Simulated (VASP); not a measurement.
# MgSi6Pd (R-3) in VASP: single point with PBE

Aim: the single point of MgSi6Pd with PBE.

Program: VASP 6.6.1. These are calculated values, not measurements. Logs are shortened: lines on timing, memory, paths and dates and some standing lists are left out, and cuts for length are marked.

**1. The crystal as given**

Symmetry: R-3, No. 148, trigonal system. The conventional cell has a = 5.399 Å, b = 5.399 Å, c = 14.614 Å, α = 90.00°, β = 90.00°, γ = 120.00°. Si (site symmetry 1) has 1 Pd at 2.00 Å and 1 Mg at 2.24 Å as nearest neighbours. Mg (site symmetry -3) has 6 Si at 2.24 Å as nearest neighbours. Around Pd (site symmetry -3) lie 6 Si at 2.00 Å.

The cell was built by a generator and needn't be a form met in nature.

**2. Single point, PBE**

File INCAR:

```
SYSTEM = MgSi6Pd
ALGO = Fast ; EDIFF = 1E-7
ENCUT = 520 ; GGA = PE
ISIF = 2 ; ISMEAR = -1
LASPH = .TRUE. ; LCHARG = .TRUE.
LELF = .TRUE. ; LREAL = .FALSE.
LVHAR = .TRUE. ; LWAVE = .FALSE.
NBANDS = 28 ; NELM = 100
PREC = Accurate ; SIGMA = 0.0365
```

File KPOINTS:

```
k-points
0
G
  4 4 4
  0 0 0
```

File POSCAR:

```
MgSi6Pd
1.0
    2.6995430000      4.6757390000      0.0000000000
   -2.6995430000      4.6757390000      0.0000000000
    0.0000000000     -3.1171590000      4.8714610000
Si Mg Pd
6 1 1
Direct
    0.2440000000      0.6240000000      0.7750000000
    0.9070000000      0.2440000000      0.7750000000
    0.6240000000      0.9070000000      0.7750000000
    0.7560000000      0.3760000000      0.2250000000
    0.0930000000      0.7560000000      0.2250000000
    0.3760000000      0.0930000000      0.2250000000
    0.5000000000      0.5000000000      0.5000000000
    0.0000000000      0.0000000000      0.0000000000
```

Potentials or basis: VASP PAW PBE potentials, release 64 (Si, Mg, Pd).

Started as:

```console
> cat potpaw_PBE.64/Si/POTCAR potpaw_PBE.64/Mg/POTCAR potpaw_PBE.64/Pd/POTCAR > POTCAR
> mpirun -np 1 vasp_std > vasp.out
```

OUTCAR:

```text
SYSTEM = MgSi6Pd
   EDIFF = 1E-7
   ENCUT = 520
   GGA = PE
   ISIF = 2
   ISMEAR = -1
   LASPH = .TRUE.
   LREAL = .FALSE.
   NELM = 100
   PREC = Accurate

 ion  position               nearest neighbor table
   1  0.244  0.624  0.775-   8 2.00   7 2.24   5 2.76   6 2.76   3 2.90   2 2.90   4 3.01   3 3.11
                             2 3.11
   2  0.907  0.244  0.775-   8 2.00   7 2.24   4 2.76   6 2.76   3 2.90   1 2.90   5 3.01   3 3.11
                             1 3.11
   3  0.624  0.907  0.775-   8 2.00   7 2.24   4 2.76   5 2.76   2 2.90   1 2.90   6 3.01   1 3.11
                             2 3.11
   4  0.756  0.376  0.225-   8 2.00   7 2.24   2 2.76   3 2.76   6 2.90   5 2.90   1 3.01   6 3.11
                             5 3.11
   5  0.093  0.756  0.225-   8 2.00   7 2.24   1 2.76   3 2.76   6 2.90   4 2.90   2 3.01   6 3.11
                             4 3.11
   6  0.376  0.093  0.225-   8 2.00   7 2.24   1 2.76   2 2.76   5 2.90   4 2.90   3 3.01   4 3.11
                             5 3.11
   7  0.500  0.500  0.500-   3 2.24   6 2.24   4 2.24   1 2.24   5 2.24   2 2.24
   8  0.000  0.000  0.000-   3 2.00   6 2.00   5 2.00   2 2.00   1 2.00   4 2.00

  LATTYP: Found a trigonal (rhomboedric) cell.
 ALAT       =     5.7834104385
 COS(alpha) =     0.5642449130

  Lattice vectors:

 A1 = (   2.6995430000,   1.5585800000,   4.8714610000)
 A2 = (  -2.6995430000,   1.5585800000,   4.8714610000)
 A3 = (   0.0000000000,  -3.1171590000,   4.8714610000)

Analysis of symmetry for initial positions (statically):
=====================================================================
 Subroutine PRICEL returns:
 Original cell was already a primitive cell.

 Routine SETGRP: Setting up the symmetry group for a
 trigonal (rhombohedral) supercell.

 Subroutine GETGRP returns: Found  6 space group operations
 (whereof  6 operations were pure point group operations)
 out of a pool of 12 trial point group operations.

The static configuration has the point symmetry S_6 .

Analysis of symmetry for dynamics (positions and initial velocities):
=====================================================================
 Subroutine PRICEL returns:
 Original cell was already a primitive cell.

 Routine SETGRP: Setting up the symmetry group for a
 trigonal (rhombohedral) supercell.

 Subroutine GETGRP returns: Found  6 space group operations
 (whereof  6 operations were pure point group operations)
 out of a pool of 12 trial point group operations.

The dynamic configuration has the point symmetry S_6 .

 Subroutine INISYM returns: Found  6 space group operations
 (whereof  6 operations are pure point group operations),
 and found     1 'primitive' translations

----------------------------------------------------------------------------------------

                                     Primitive cell

  volume of cell :     122.9787

  direct lattice vectors                    reciprocal lattice vectors
     2.699543000  4.675739000  0.000000000     0.185216535  0.106934968  0.068425735
    -2.699543000  4.675739000  0.000000000    -0.185216535  0.106934968  0.068425735
     0.000000000 -3.117159000  4.871461000     0.000000000  0.000000000  0.205277226

  length of vectors
     5.399080255  5.399080255  5.783408381     0.224549178  0.224549178  0.205277226

  position of ions in fractional coordinates (direct lattice)
     0.244000000  0.624000000  0.775000000
     0.907000000  0.244000000  0.775000000
     0.624000000  0.907000000  0.775000000
     0.756000000  0.376000000  0.225000000
     0.093000000  0.756000000  0.225000000
     0.376000000  0.093000000  0.225000000
     0.500000000  0.500000000  0.500000000
     0.000000000  0.000000000  0.000000000

  ion indices of the primitive-cell ions
   primitive index   ion index
                 1           1
                 2           2
                 3           3
                 4           4
                 5           5
                 6           6
                 7           7
                 8           8

----------------------------------------------------------------------------------------

 KPOINTS: k-points

Automatic generation of k-mesh.
 Grid dimensions read from file:
 generate k-points for:    4    4    4

 Generating k-lattice:

  Cartesian coordinates                     Fractional coordinates (reciprocal lattice)
     0.046304134  0.026733742  0.017106434     0.250000000  0.000000000  0.000000000
    -0.046304134  0.026733742  0.017106434     0.000000000  0.250000000  0.000000000
     0.000000000  0.000000000  0.051319306     0.000000000  0.000000000  0.250000000

  Length of vectors
     0.056137294  0.056137294  0.051319306

  Shift w.r.t. Gamma in fractional coordinates (k-lattice)
     0.000000000  0.000000000  0.000000000

 Subroutine IBZKPT returns following result:
 ===========================================

 Found     14 irreducible k-points:

 Following reciprocal coordinates:
            Coordinates               Weight
  0.000000  0.000000  0.000000      1.000000
  0.250000  0.000000  0.000000      6.000000
  0.500000  0.000000  0.000000      3.000000
  0.250000  0.250000  0.000000      6.000000
  0.500000  0.250000  0.000000      6.000000
 -0.250000  0.250000 -0.250000      6.000000
 -0.250000  0.250000  0.000000      6.000000
  0.500000  0.500000  0.000000      3.000000
  0.000000  0.000000  0.250000      2.000000
  0.250000  0.000000  0.250000      6.000000
  0.500000  0.000000  0.250000      6.000000
  0.250000  0.250000  0.250000      6.000000
  0.500000  0.250000  0.250000      6.000000
  0.000000  0.000000  0.500000      1.000000
   k-points           NKPTS =     14   k-points in BZ     NKDIM =     14   number of bands    NBANDS=     28
   number of dos      NEDOS =    301   number of ions     NIONS =      8
   total plane-waves  NPLWV =  76800
   dimension x,y,z NGX =    40 NGY =   40 NGZ =   48
   dimension x,y,z NGXF=    80 NGYF=   80 NGZF=   96
   ions per type =               6   1   1
   NGX,Y,Z   is equivalent  to a cutoff of  12.32, 12.32, 13.80 a.u.
   NGXF,Y,Z  is equivalent  to a cutoff of  24.63, 24.63, 27.60 a.u.
 SYSTEM =  MgSi6Pd
   PREC   = accura    normal or accurate (medium, high low for compatibility)
   ISTART =      0    job   : 0-new  1-cont  2-samecut
   ICHARG =      2    charge: 1-file 2-atom 10-const
   ISPIN  =      1    spin polarized calculation?
   LNONCOLLINEAR =      F non collinear calculations
   LSORBIT =      F    spin-orbit coupling
   LASPH  =      T    aspherical Exc in radial PAW
   ENCUT  =  520.0 eV  38.22 Ry    6.18 a.u.  10.04 10.04 10.75*2*pi/ulx,y,z
   NELM   =    100;   NELMIN=  2; NELMDL= -5     # of ELM steps
   EDIFF  = 0.1E-06   stopping-criterion for ELM
   LREAL  =      F    real-space projection
   EDIFFG = 0.1E-05   stopping-criterion for IOM
   NSW    =      0    number of steps for IOM
   IBRION =     -1    ionic relax: 0-MD 1-quasi-New 2-CG
   NFREE  =      0    steps in history (QN), initial steepest desc. (CG)
   ISIF   =      2    stress and relaxation
   ISYM   =      2    0-nonsym 1-usesym 2-fastsym
   POTIM  = 0.5000    time-step for ionic-motion
   TEBEG  =    0.0;   TEEND  =   0.0 temperature during run
   PSTRESS=    0.0 pullay stress
   NELECT =      36.0000    total number of electrons
   NUPDOWN=      -1.0000    fix difference up-down
   EMIN   =  10.00;   EMAX   =-10.00  energy-range for DOS
   EFERMI =   0.00;   METHOD = LEGACY
   ISMEAR =    -1;   SIGMA  =   0.04  broadening in eV -4-tet -1-fermi 0-gaus
   EFERMI_NEDOS =   21; number of points for ismear=-14 and -15
   IALGO  =     68    algorithm
   IMIX   =      4    mixing-type and parameters
     AMIX     =   0.40;   BMIX     =  1.00
     AMIX_MAG =   1.60;   BMIX_MAG =  1.00
  volume/ion in A,a.u.               =      15.37       103.74
  Fermi-wavevector in a.u.,A,eV,Ry     =   1.087007  2.054146 16.076435  1.181585
  Thomas-Fermi vector in A             =   2.223157
   LORBIT       =      0    0 simple, 1 ext, 2 COOP (PROOUT), +10 PAW based schemes
   GGA     = PE    functional components
   LHFCALC =     F    Hartree Fock is set to
   AEXX    =    0.0000 exact exchange contribution
   IVDW    =     0    specifies the selected vdW correction
   LEPSILON=     F    determine dielectric tensor
   LRPA    =     F    only Hartree local field effects (RPA)
 non-spin polarized calculation
 RMM-DIIS sequential band-by-band and
  energy-cutoff  :      520.00
  volume of cell :      122.98
 maximum number of plane-waves:      3324
   NGX = 21   NGY = 21   NGZ = 21

 number of electron      36.0000001 magnetization

 Free energy of the ion-electron system (eV)
  ---------------------------------------------------
  ext. energy  EPLUGINS =         0.00000000
  ---------------------------------------------------
  free energy    TOTEN  =       -22.38524020 eV

  energy without entropy =      -22.36864193  energy(sigma->0) =      -22.37694107

 E-fermi :   8.9034     XC(G=0): -10.8304

 val. band max:        8.8800137081   @ k =   0.2500   0.2500   0.2500
 cond. band min:       8.9105512220   @ k =   0.5000   0.0000   0.0000
 fundamental gap:      0.0305375139
 Fermi energy:         8.9034199016

 k-point     1 :       0.0000    0.0000    0.0000
  band No.  band energies     occupation
      1      -4.3715      2.00000
      2      -1.6419      2.00000
      3      -1.6419      2.00000
      4       0.0000      2.00000
      5       0.0000      2.00000
      6       0.0782      2.00000
[... 20 lines left out ...]
     27      14.6058      0.00000
     28      14.6226      0.00000

 k-point     2 :       0.2500    0.0000    0.0000
  band No.  band energies     occupation
      1      -3.9532      2.00000
      2      -1.7052      2.00000
      3      -1.6249      2.00000
      4      -0.4364      2.00000
      5      -0.0178      2.00000
      6       0.1145      2.00000
[... 20 lines left out ...]
     27      14.3844      0.00000
     28      15.0268      0.00000

 k-point     3 :       0.5000    0.0000    0.0000
  band No.  band energies     occupation
      1      -3.1388      2.00000
      2      -1.9510      2.00000
      3      -1.6965      2.00000
      4      -1.5906      2.00000
      5      -0.0746      2.00000
      6       0.0774      2.00000
[... 20 lines left out ...]
     27      13.5223      0.00000
     28      14.2528      0.00000

 k-point     4 :       0.2500    0.2500    0.0000
  band No.  band energies     occupation
      1      -3.8598      2.00000
      2      -1.7082      2.00000
      3      -1.6355      2.00000
      4      -0.1798      2.00000
      5      -0.0945      2.00000
      6       0.0879      2.00000
[... 20 lines left out ...]
     27      13.9838      0.00000
     28      14.6511      0.00000

 k-point     5 :       0.5000    0.2500    0.0000
  band No.  band energies     occupation
      1      -3.1014      2.00000
      2      -1.7902      2.00000
      3      -1.6884      2.00000
      4      -1.1234      2.00000
      5      -0.5240      2.00000
      6      -0.0653      2.00000
[... 20 lines left out ...]
     27      13.5593      0.00000
     28      14.0214      0.00000

 k-point     6 :      -0.2500    0.2500   -0.2500
  band No.  band energies     occupation
      1      -3.0801      2.00000
      2      -1.9172      2.00000
      3      -1.6413      2.00000
      4      -1.1686      2.00000
      5      -0.3248      2.00000
      6       0.0750      2.00000
[... 153 lines left out ...]
      5      -0.1126      2.00000
      6      -0.0794      2.00000
[... 20 lines left out ...]
     27      13.0108      0.00000
     28      13.9731      0.00000

 k-point    12 :       0.2500    0.2500    0.2500
  band No.  band energies     occupation
      1      -3.3571      2.00000
      2      -1.8653      2.00000
      3      -1.6484      2.00000
      4      -1.0078      2.00000
      5      -0.2093      2.00000
      6       0.0308      2.00000
[... 20 lines left out ...]
     27      13.1203      0.00000
     28      13.9436      0.00000

 k-point    13 :       0.5000    0.2500    0.2500
  band No.  band energies     occupation
      1      -2.8184      2.00000
      2      -1.9752      2.00000
      3      -1.6644      2.00000
      4      -0.9866      2.00000
      5      -0.5980      2.00000
      6      -0.3551      2.00000
[... 20 lines left out ...]
     27      12.7446      0.00000
     28      13.7249      0.00000

 k-point    14 :       0.0000    0.0000    0.5000
  band No.  band energies     occupation
      1      -3.6134      2.00000
      2      -1.7413      2.00000
      3      -1.6447      2.00000
      4      -1.6447      2.00000
      5       0.0329      2.00000
      6       0.0329      2.00000
[... 20 lines left out ...]
     27      14.0356      0.00000
     28      14.0376      0.00000

------------------------ aborting loop because EDIFF is reached ----------------------------------------

  FORCE on cell =-STRESS in cart. coord.  units (eV):
  Direction    XX          YY          ZZ          XY          YZ          ZX
  --------------------------------------------------------------------------------------
  -------------------------------------------------------------------------------------
  Total       49.5734400     49.5732993     43.1879519      0.0000001      0.0000030      0.0000000
  in kB      645.8473809    645.8455484    562.6566489      0.0000019      0.0000385      0.0000000
  external PRESSURE =     618.1165261 kB  Pullay stress =       0.0000000 kB

 VOLUME and BASIS-vectors are now :
 -----------------------------------------------------------------------------
  energy-cutoff  :      520.00
  volume of cell :      122.98
      direct lattice vectors                 reciprocal lattice vectors
     2.699543000  4.675739000  0.000000000     0.185216535  0.106934968  0.068425735
    -2.699543000  4.675739000  0.000000000    -0.185216535  0.106934968  0.068425735
     0.000000000 -3.117159000  4.871461000     0.000000000  0.000000000  0.205277226

 POSITION                                       TOTAL-FORCE (eV/Angst)
 -----------------------------------------------------------------------------------
     -1.02583      1.64274      3.77538         6.818391     -1.858288     -2.977154
      1.78980      2.96598      3.77538        -1.799869      6.834036     -2.977154
     -0.76397      4.74276      3.77538        -5.018523     -4.975748     -2.977154
      1.02583      4.59158      1.09608        -6.818391      1.858288      2.977154
     -1.78980      3.26834      1.09608         1.799869     -6.834036      2.977154
      0.76397      1.49156      1.09608         5.018523      4.975748      2.977154
      0.00000      3.11716      2.43573         0.000000     -0.000000     -0.000000
      0.00000      0.00000      0.00000         0.000000     -0.000000     -0.000000
 -----------------------------------------------------------------------------------
    total drift:                                0.000000      0.000000      0.000000

  FREE ENERGIE OF THE ION-ELECTRON SYSTEM (eV)
  ---------------------------------------------------
  free  energy   TOTEN  =       -22.3852401975 eV

  energy  without entropy=      -22.3686419327  energy(sigma->0) =      -22.37694107
```

It took 70 s on 1 thread of Intel Xeon Platinum 8488C (Sapphire Rapids), shared host; peak memory 0.29 GiB.

Results:

```yaml
Free_energy: -22.3852 eV
Pressure: 61.8 GPa
Largest_force: 7.669 eV/Å
Band_gap_on_the_k_mesh: none (metal or under the smearing width)
```

Forces in eV/Å, atoms in the order of the input:
```
Si   6.818 -1.858 -2.977
Si  -1.800  6.834 -2.977
Si  -5.019 -4.976 -2.977
Si  -6.818  1.858  2.977
Si   1.800 -6.834  2.977
Si   5.019  4.976  2.977
Mg   0.000  0.000  0.000
Pd   0.000  0.000  0.000
```

Caveat: the pressure on the cell as given is tens of GPa; forces of over 1 eV/Å show positions far from the minimum, so gaps and moduli don't describe the material at rest.
